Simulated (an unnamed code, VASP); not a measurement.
# GeCl2: VASP beside the unnamed code

Wanted: the spread between two codes on one cell, functional and k mesh. The cell is generated by rule, not measured, and may not be a known phase. The cell is taken from a series of runs on this material, whose earlier steps may have relaxed, scaled, displaced or heated it; both programs get it as it stands.

Main program and level: unnamed code; plane waves, with VASP 6.6.1 beside it; PBEsol.

The structure was built from a prototype and need not be the compound's stable phase.

### Step 1. Set-up

Symmetry: Cmcm, No. 63, orthorhombic system. Conventional cell: a = 6.490 Å, b = 6.490 Å, c = 6.490 Å, α = 90.00°, β = 90.00°, γ = 90.00°. Nearest to Ge lie 8 Cl at 2.72 to 2.91 Å. Cl has 4 Ge at 2.72 to 2.91 Å nearest. Farther neighbours and most contacts between anions are not listed.

### Step 2. The unnamed code: single point, PBEsol, pair 1

The unnamed code runs on its default PAW (the set named soft_2) files.

With cell and atoms fixed, the geometry can't cause a difference; cores, projectors, grids and the points listed under the comparison can.

input.yaml reads:

```yaml
crystal:
  lattice:
    - [0.0, -3.2449479433, -3.2449479433]
    - [0.0, 3.2449479433, -3.2449479433]
    - [6.4898958866, 0.0, 0.0]
  atoms:
    - { symbol: Ge, position: [0.5215719948, 0.5215719948, 0.5] }
    - { symbol: Ge, position: [-0.0215719948, -0.0215719948, 0.0] }
    - { symbol: Cl, position: [-0.00429364, 0.50429364, 0.75] }
    - { symbol: Cl, position: [0.50429364, -0.00429364, 0.25] }
    - { symbol: Cl, position: [-0.00429364, 0.50429364, 0.25] }
    - { symbol: Cl, position: [0.50429364, -0.00429364, 0.75] }
kpoints:
  mp_grid: { grid: [6, 6, 4] }
hamiltonian:
  xc: pbesol
scf:
  occupations: { method: gaussian, width: 0.02 }
output:
  forces: true
  stress: true
  eigenvalues: true
```

The run is started by

```
> dft run input.yaml --threads 4 --pin off --max-ram 7168MiB --backend cpu --events-out ev --progress --plain --runs-dir out
```

Numbers of over 12 decimals in the logs are rounded to 6 here.

Log:

```text
Engine: dft, aarch64-unknown-linux-gnu
Pseudopotentials: kind: paw
Pseudopotential: Ge, paw, valence charge 14, recommended cutoff 420 eV (normal), Ge.paw
Pseudopotential: Cl, paw, valence charge 7, recommended cutoff 420 eV (normal), Cl.paw
Functional definition: PBEsol
  exchange = pbesol_x
  correlation = pbesol_c
Crystal: 6 atoms, lattice volume = 136.673 Å³
Basis set: ecut = 420 eV, 2701 PW (Γ), exchange–correlation on 64×64×90 points (8 copies of the dense FFT grid, shifted against one another)
Bands: 34, of which v1, the nominal top of the filled ones, is band 28 counted from 1 (27 counted from 0)
Symmetry: 8 space group operations
Space group: Cmcm (ITA 63), of the structure as read, at distance tolerance 5.2e-5 Å
k-points: 39 of 144
Non-local potential: Ge, projectors of the file, l = 0: 2, l = 1: 2, l = 2: 3, l = 3: 1
Non-local potential: Cl, projectors of the file, l = 0: 2, l = 1: 2, l = 2: 2
PAW form: soft (Blöchl's): semilocal exchange-correlation on the pseudo side does not see the compensation charge
PAW frozen core: Ge, regenerated for the run's functional, and the local potential with it (the file was generated under x = pbe(κ = 0.804, μ = 0.219515), c = pbe(β = 0.066725))
PAW frozen core: Cl, regenerated for the run's functional, and the local potential with it (the file was generated under x = pbe(κ = 0.804, μ = 0.219515), c = pbe(β = 0.066725))
PAW one-centre angular grid: Ge, 590 points (default); XC on 64 Gauss nodes
PAW one-centre angular grid: Cl, 110 points (default); XC on 64 Gauss nodes
Initial density: superposition of atomic densities (neutral atoms: chi_scale 0, normalization atom), corrected by the library's trained network
Initial wavefunctions: pseudopotential atomic-orbital guess
Functional: x = pbesol(κ = 0.804, μ = 0.123457), c = pbesol(β = 0.046)
SCF iter   1: F=—  HF=-12754.132140 eV  |F-HF|=—  |Δ(HF+E_count)|=         —  Δρ=4.25e-3  dr2=3.72e-2  ethr=1.77e-3  ⟨swp⟩=7.5  Hψ=5477  notcnv=0
preconditioner: auto → Resta (q_TF=auto, 2.351 Å⁻¹)  ε∞=3.2  [insulator: Δε(μ)=2.358 eV  Ē_g=16.099 eV  σ=0.020 eV  W_gap=1.00  n_scr=28 (ndim 8)  ℏωp=23.8 eV  f_vac=0.080  D(μ)=0.00/eV (n_scr^D=0)  ε∞_Penn≈3.2]
SCF iter   2: F=—  HF=-12754.118868 eV  |F-HF|=—  |Δ(HF+E_count)|=   1.33e-2  Δρ=1.44e-3  dr2=2.97e-3  ethr=6.65e-5  ⟨swp⟩=2.4  Hψ=2328  notcnv=0  defer=75
SCF iter   3: F=—  HF=-12754.119119 eV  |F-HF|=—  |Δ(HF+E_count)|=   2.51e-4  Δρ=5.24e-4  dr2=2.62e-4  ethr=5.30e-6  ⟨swp⟩=2.7  Hψ=2299  notcnv=0  defer=36
automatic band count: iteration 3 solves 33 bands in place of 34: the levels show a gap, and the empty bands left out lie too high to hold charge; the band table lists the bands solved (type scf.n_extra_bands for more)
SCF iter   4: F=—  HF=-12754.119427 eV  |F-HF|=—  |Δ(HF+E_count)|=   3.08e-4  Δρ=1.45e-4  dr2=3.40e-5  ethr=4.68e-7  ⟨swp⟩=2.0  Hψ=2330  notcnv=0  defer=36
SCF iter   5: F=—  HF=-12754.119432 eV  |F-HF|=—  |Δ(HF+E_count)|=   5.33e-6  Δρ=4.43e-5  dr2=5.04e-6  ethr=6.08e-8  ⟨swp⟩=2.0  Hψ=2295  notcnv=0  defer=36
SCF iter   6: F=—  HF=-12754.119445 eV  |F-HF|=—  |Δ(HF+E_count)|=   1.23e-5  Δρ=1.98e-5  dr2=9.01e-7  ethr=9.00e-9  ⟨swp⟩=2.2  Hψ=2097  notcnv=0  defer=36
SCF iter   7: F=-12754.119448 eV  HF=-12754.119448 eV  |F-HF|=1.21e-7  |Δ(HF+E_count)|=   2.86e-6  Δρ=5.01e-6  dr2=4.41e-8  ethr=1.79e-10  ⟨swp⟩=6.6  Hψ=5644  notcnv=0
SCF 1 converged in 7 iterations: F = -12754.119448 eV  dr2 = 4.41e-8
  greatest PAW one-centre occupation: 0.998 electrons in one spin orbital (limit 2), on the Ge atom at site 1 (counted from 0), in its partial waves of l = 2
SCF converged after 7 iterations
Free energy (F): -12754.119448 eV
Harris-Foulkes:  -12754.119448 eV  (|F-HF|=1.21e-7)
Internal energy: -12754.119448 eV  (E = F + TS)
E sigma→0 (E₀):  -12754.119448 eV
Fermi energy:    5.556451 eV
--- Per-component energies (eV) ---
  E_band       = -426.852911
  E_kinetic    = 858.497860
  E_local      = -6088.685351  (includes V_loc(G=0)·N_el)
  E_nonlocal   = 941.545543
  E_hartree    = 2529.006878
  E_xc         = -571.633707
  E_vxc        = -611.467136  (∫ρ·V_xc dr)
  E_paw        = -6508.534237  (= ΣΔE_a)
  E_vpaw       = -584.756583  (= ΣTr[D̂ρ^β])
  E_aug_tail   = 0.000948  (compensation charges beyond the density's cutoff)
  E_ewald      = -3916.466982
  E_core_change = 2.149601  (= ΣΔE_core)
  E_smearing   = -0.000000  (= −TS)
  E_closure    = -0.000000  (closes the sum)
  Σ components = -12754.119448   (vs F -12754.119448, Δ=0.00e0)
--- Forces (eV/Å), atoms counted from 1 ---
  atom   1  Ge     0.00000000     0.00000000    -0.19603098
  atom   2  Ge     0.00000000     0.00000000     0.19603098
  atom   3  Cl    -0.00000000     0.00707639     0.00000000
  atom   4  Cl     0.00000000    -0.00707639     0.00000000
  atom   5  Cl     0.00000000     0.00707639    -0.00000000
  atom   6  Cl     0.00000000    -0.00707639    -0.00000000
  max |Σ_I F_I| component: 2.73e-17 eV/Å
--- Stress (GPa, compression-positive) ---
        0.128395       0.000000       0.000000
        0.000000       0.434562       0.000000
        0.000000       0.000000       0.492223
  P = ⅓ Tr σ = 0.3517 GPa (3.517 kbar)
--- Band table (eV; the first three rows and the last of 39) ---
  k-point 0: bands = [... 24 lower, 3.0342, 3.6679, 3.6988, 4.0236, 6.9995, 7.0561, 7.1125, 7.3030, ... 1 higher]
  k-point 1: bands = [... 24 lower, 3.0745, 3.5520, 3.5552, 3.5765, 6.9357, 7.0911, 7.4095, 7.4661, ... 1 higher]
  k-point 2: bands = [... 24 lower, 3.2800, 3.2800, 3.2825, 3.2825, 6.8397, 6.8397, 8.3630, 8.3630, ... 1 higher]
  k-point 38: bands = [... 24 lower, 3.8001, 3.8001, 3.8917, 3.8917, 8.6569, 8.6569, 8.8261, 8.8261, ... 1 higher]
```

Elapsed: 2.1 s, on 4 threads of Arm Neoverse V2, shared host; peak memory 0.5 GiB.

Reading the cycles: dr2 is the Hartree energy of the density residual (eV), the measure of convergence; HF is the Harris–Foulkes estimate of the energy, which meets the free energy F at convergence.

The run ends at a pressure of 0.35 GPa, with forces up to 0.20 eV/Å.

### Step 3. VASP: single point, PBEsol, pair 1

The same cell, functional, mesh and smearing now go to VASP, with its own data sets.

Lines of VASP's logs that name or quote its potential files are left out.

INCAR reads:

```
SYSTEM = GeCl2
PREC = Accurate
ENCUT = 500
EDIFF = 1E-06
NELM = 120
ISMEAR = 0
SIGMA = 0.02
LREAL = .FALSE.
ALGO = Normal
GGA = PS
NBANDS = 34
LORBIT = 11
LWAVE = .FALSE.
LCHARG = .FALSE.
ISIF = 2
LASPH = .TRUE.
GGA_COMPAT = .FALSE.
EFERMI = MIDGAP
KPAR = 2
```

POSCAR reads:

```
GeCl2
1.0
    0.0000000000     -3.2449479433     -3.2449479433
    0.0000000000      3.2449479433     -3.2449479433
    6.4898958866      0.0000000000      0.0000000000
Ge Cl
2 4
Direct
    0.5215719948      0.5215719948      0.5000000000
    0.9784280052      0.9784280052      0.0000000000
    0.9957063600      0.5042936400      0.7500000000
    0.5042936400      0.9957063600      0.2500000000
    0.9957063600      0.5042936400      0.2500000000
    0.5042936400      0.9957063600      0.7500000000
```

KPOINTS reads:

```
Automatic mesh
0
Gamma
6 6 4
0 0 0
```

PAW data sets: Ge_d and Cl (PBE family, release 64).

The run is started by

```
> mpirun -np 2 vasp_std
```

Log:

```text
[banner, memory and clock lines left out]
running    2 mpi-ranks, on    1 nodes
 distrk:  each k-point on    1 cores,    2 groups
 distr:  one band on    1 cores,    1 groups

 POSCAR found type information on POSCAR GeCl
 POSCAR found :  2 types and       6 ions
|                                                                             |
|               ----> ADVICE to this user running VASP <----                  |
|                                                                             |
|     You enforced a specific xc type in the INCAR file but a different       |
|     [... a line on the potential file left out ...]
|     I HOPE YOU KNOW WHAT YOU ARE DOING!                                     |
|                                                                             |

 LDA part: xc-table for (Slater+PW92), standard interpolation
 POSCAR, INCAR and KPOINTS ok, starting setup
 FFT: planning ... GRIDC
 FFT: planning ... GRID_SOFT
 FFT: planning ... GRID
 WAVECAR not read
 entering main loop
       N       E                     dE             d eps       ncg     rms          rms(c)
DAV:   1     0.597318198096E+03    0.59732E+03   -0.25619E+04  3310   0.306E+03
DAV:   2     0.932014365055E+02   -0.50412E+03   -0.49029E+03  2806   0.795E+02
DAV:   3    -0.153882580497E+02   -0.10859E+03   -0.10615E+03  3270   0.200E+02
DAV:   4    -0.223712519538E+02   -0.69830E+01   -0.69218E+01  2954   0.607E+01
DAV:   5    -0.226033545287E+02   -0.23210E+00   -0.23148E+00  3230   0.111E+01    0.841E+00
DAV:   6    -0.217619034044E+02    0.84145E+00   -0.14642E+00  3600   0.874E+00    0.497E+00
DAV:   7    -0.217315422182E+02    0.30361E-01   -0.42313E-01  3442   0.313E+00    0.216E+00
DAV:   8    -0.217342974845E+02   -0.27553E-02   -0.78836E-02  3368   0.242E+00    0.227E-01
DAV:   9    -0.217325141897E+02    0.17833E-02   -0.71764E-03  3928   0.805E-01    0.916E-02
DAV:  10    -0.217328444079E+02   -0.33022E-03   -0.96245E-04  2990   0.181E-01    0.547E-02
DAV:  11    -0.217329433760E+02   -0.98968E-04   -0.11419E-04  2856   0.694E-02    0.202E-02
DAV:  12    -0.217329531841E+02   -0.98080E-05   -0.16244E-05  3260   0.291E-02    0.812E-03
DAV:  13    -0.217329577696E+02   -0.45856E-05   -0.10544E-05  2734   0.259E-02    0.192E-03
DAV:  14    -0.217329576673E+02    0.10234E-06   -0.57619E-07  1804   0.755E-03
   1 F= -.21732958E+02 E0= -.21732958E+02  d E =0.000000E+00
```

From OUTCAR (step 3):

```text
ion  position               nearest neighbor table
   1  0.522  0.522  0.500-   3 2.72   4 2.72   5 2.72   6 2.72
   2  0.978  0.978  0.000-   3 2.72   4 2.72   5 2.72   6 2.72
   3  0.996  0.504  0.750-   1 2.72   2 2.72
   4  0.504  0.996  0.250-   1 2.72   2 2.72
   5  0.996  0.504  0.250-   1 2.72   2 2.72
   6  0.504  0.996  0.750-   1 2.72   2 2.72

  LATTYP: Found a simple tetragonal cell.
 ALAT       =     4.5890493906
 C/A-ratio  =     1.4142135624

 Subroutine GETGRP returns: Found  8 space group operations
 (whereof  4 operations were pure point group operations)

The static configuration has the point symmetry C_2v.
 The point group associated with its full space group is D_2h.

 Found     39 irreducible k-points:

   k-points           NKPTS =     39   k-points in BZ     NKDIM =     39   number of bands    NBANDS=     34

   dimension x,y,z NGX =    36 NGY =   36 NGZ =   48
   dimension x,y,z NGXF=    72 NGYF=   72 NGZF=   96

   ENCUT  =  500.0 eV  36.75 Ry    6.06 a.u.   8.37  8.37 11.83*2*pi/ulx,y,z

   NELECT =      56.0000    total number of electrons

 k-points in reciprocal lattice and weights: Automatic mesh
   0.00000000  0.00000000  0.00000000       0.007
   0.16666667  0.00000000  0.00000000       0.028
   0.33333333  0.00000000  0.00000000       0.028
   0.50000000  0.00000000  0.00000000       0.014
   0.16666667  0.16666667  0.00000000       0.014
  -0.16666667  0.16666667  0.00000000       0.014
   0.33333333  0.16666667  0.00000000       0.028
  -0.16666667  0.33333333  0.00000000       0.028
   0.50000000  0.16666667  0.00000000       0.028
[...]
0.50000000  0.33333333  0.50000000       0.028
   0.50000000  0.50000000  0.50000000       0.007

 average (electrostatic) potential at core
       1 -76.1680       2 -76.1680       3 -92.2142       4 -92.2142       5 -92.2142
       6 -92.2142

 E-fermi :   3.4835

 k-point     1 :       0.0000    0.0000    0.0000
  band No.  band energies     occupation
    ...
     24       0.6887      2.00000
     25       0.9595      2.00000
     26       1.5918      2.00000
     27       1.6222      2.00000
     28       1.9478      2.00000
     29       4.9305      0.00000
     30       4.9881      0.00000
     31       5.0448      0.00000
     32       5.2285      0.00000
     33       7.5203      0.00000
    ...

 k-point     2 :       0.1667    0.0000    0.0000
  band No.  band energies     occupation
    ...
     24       1.0924      2.00000
     25       1.1687      2.00000
     26       1.2437      2.00000
     27       1.4234      2.00000
     28       1.8960      2.00000
     29       5.0256      0.00000
     30       5.1035      0.00000
     31       5.3943      0.00000
     32       5.8060      0.00000
     33       7.2338      0.00000
    ...

 k-point     3 :       0.3333    0.0000    0.0000
  band No.  band energies     occupation
    ...
     24       0.8785      2.00000
     25       1.2193      2.00000
     26       1.5861      2.00000
     27       1.7109      2.00000
     28       1.7420      2.00000
     29       5.4777      0.00000
     30       5.5433      0.00000
     31       6.2312      0.00000
     32       6.7148      0.00000
     33       6.8219      0.00000
    ...

  Total        0.0494255      0.3056726      0.3542951      0.0000000      0.0000000      0.0000000
  in kB        0.5794000      3.5833054      4.1532927      0.0000000      0.0000000      0.0000000
  external PRESSURE =       2.7719994 kB  Pullay stress =       0.0000000 kB

  energy-cutoff  :      500.00
  volume of cell :      136.67
      direct lattice vectors                 reciprocal lattice vectors
     0.000000000 -3.244947943 -3.244947943     0.000000000 -0.154085677 -0.154085677
     0.000000000  3.244947943 -3.244947943     0.000000000  0.154085677 -0.154085677
     6.489895887  0.000000000  0.000000000     0.154085677  0.000000000  0.000000000

 POSITION                                       TOTAL-FORCE (eV/Angst)
 -----------------------------------------------------------------------------------
      3.24495      0.00000     -3.38495         0.000000      0.000000     -0.195340
      0.00000      0.00000     -6.34990         0.000000      0.000000      0.195340
      4.86742     -1.59461     -4.86742         0.000000      0.005565      0.000000
      1.62247      1.59461     -4.86742         0.000000     -0.005565      0.000000
      1.62247     -1.59461     -4.86742         0.000000      0.005565      0.000000
      4.86742      1.59461     -4.86742         0.000000     -0.005565      0.000000
 -----------------------------------------------------------------------------------
    total drift:                               -0.000000      0.000000     -0.000000

  FREE ENERGIE OF THE ION-ELECTRON SYSTEM (eV)
  ---------------------------------------------------
  free  energy   TOTEN  =       -21.7329576673 eV

  energy  without entropy=      -21.7329576673  energy(sigma->0) =      -21.73295767

 total charge
# of ion       s       p       d       tot
------------------------------------------
    1        1.428   0.474  10.019  11.921
    2        1.428   0.474  10.019  11.921
    3        1.600   3.466   0.000   5.066
    4        1.600   3.466   0.000   5.066
    5        1.600   3.466   0.000   5.066
    6        1.600   3.466   0.000   5.066
--------------------------------------------------
tot          9.256  14.810  20.037  44.104

[... 3 further parts left out ...]
```

The PAW data sets were made with PBE, which is usual practice but a small mismatch for other functionals.

### Step 4. Comparison

Known differences besides the potentials themselves: the cutoff is 420 eV in the unnamed code and 500 eV in VASP; the unnamed code makes its cores anew for this functional, VASP keeps those of its PBE data sets. Total energies have different zeros and are not compared.

Compared:

```csv
quantity,unnamed code,VASP,difference
pressure (GPa),0.35,0.28,+0.07
gap on the k mesh (eV),2.422,2.426,-0.004
```

Forces (eV/Å; atoms numbered as in POSCAR):

```
atom       unnamed x, y, z          VASP x, y, z
 Ge1  0.000, 0.000, -0.196  0.000, 0.000, -0.195
 Ge2   0.000, 0.000, 0.196   0.000, 0.000, 0.195
 Cl3   0.000, 0.007, 0.000   0.000, 0.006, 0.000
 Cl4  0.000, -0.007, 0.000  0.000, -0.006, 0.000
 Cl5   0.000, 0.007, 0.000   0.000, 0.006, 0.000
 Cl6  0.000, -0.007, 0.000  0.000, -0.006, 0.000
```

The forces differ by 0.8 meV/Å r.m.s., which is 1.2 % of the r.m.s. force of 0.065 eV/Å (both taken over all components). A gap on the mesh is an upper bound, since the band edges may lie between its points.

### Step 5. The unnamed code: single point, PBEsol, pair 2

With cell and atoms fixed, the geometry can't cause a difference; cores, projectors, grids and the points listed under the comparison can.

The cell is taken from a series of runs on this material, whose earlier steps may have relaxed, scaled, displaced or heated it; both programs get it as it stands.

input.yaml, the sections that differ from step 2:

```yaml
crystal:
  lattice:
    - [0.0, -3.2449479433, -3.2449479433]
    - [0.0, 3.2449479433, -3.2449479433]
    - [6.4898958866, 0.0, 0.0]
  atoms:
    - { symbol: Ge, position: [0.5338988489, 0.5338988489, 0.5] }
    - { symbol: Ge, position: [-0.0338988489, -0.0338988489, 0.0] }
    - { symbol: Cl, position: [-0.0067471485, 0.5067471485, 0.75] }
    - { symbol: Cl, position: [0.5067471485, -0.0067471485, 0.25] }
    - { symbol: Cl, position: [-0.0067471485, 0.5067471485, 0.25] }
    - { symbol: Cl, position: [0.5067471485, -0.0067471485, 0.75] }
# kpoints, hamiltonian, scf, output: as in step 2
```

The run is started by

```
> dft run input.yaml --threads 4 --pin off --max-ram 7168MiB --backend cpu --events-out ev --progress --plain --runs-dir out
```

Log:

```text
[...]
Crystal: 6 atoms, lattice volume = 136.673 Å³
Basis set: ecut = 420 eV, 2701 PW (Γ), exchange–correlation on 64×64×90 points (8 copies of the dense FFT grid, shifted against one another)
Bands: 34, of which v1, the nominal top of the filled ones, is band 28 counted from 1 (27 counted from 0)
Symmetry: 8 space group operations
[...]
k-points: 39 of 144
[...]
k-point 0: bands = [... 24 lower, 3.1390, 3.6419, 3.7033, 3.9763, 6.9687, 7.1062, 7.2408, 7.4438, ... 1 higher]
  k-point 1: bands = [... 24 lower, 3.1561, 3.5047, 3.5302, 3.5706, 7.0629, 7.2112, 7.3985, 7.5274, ... 1 higher]
  k-point 2: bands = [... 24 lower, 3.2599, 3.2599, 3.2623, 3.2623, 6.9673, 6.9673, 8.3481, 8.3481, ... 1 higher]
  k-point 38: bands = [... 24 lower, 3.7686, 3.7686, 3.8688, 3.8688, 8.6020, 8.6020, 8.9285, 8.9285, ... 1 higher]
[key lines of the parts left out:]
SCF converged after 7 iterations
Free energy (F): -12754.154609 eV
Fermi energy:    5.555650 eV
P = ⅓ Tr σ = 0.8805 GPa (8.805 kbar)
```

The job ended after 2.2 s (4 threads of Arm Neoverse V2, shared host; peak memory 0.49 GiB).

For the pressure, step 4 gave 0.352; this run, with other positions, gives 0.880 (+150 %).

(Part 1 of 2 ends here.)

[Lines on the potential files, build, host, timing and source positions are cut from VASP's logs without a mark.]

[Logs are printed without paths, hosts, clocks, repeated set-up lines and the standing remarks that a program may print on its own settings, such as how far it seeks lower states.]

[Hosts, paths, dates, database ids (printed as entryN), source tags and the programs' standing remarks are cut or masked in the printed files.]

[VASP runs that did not converge can be left out without a line of their own.]
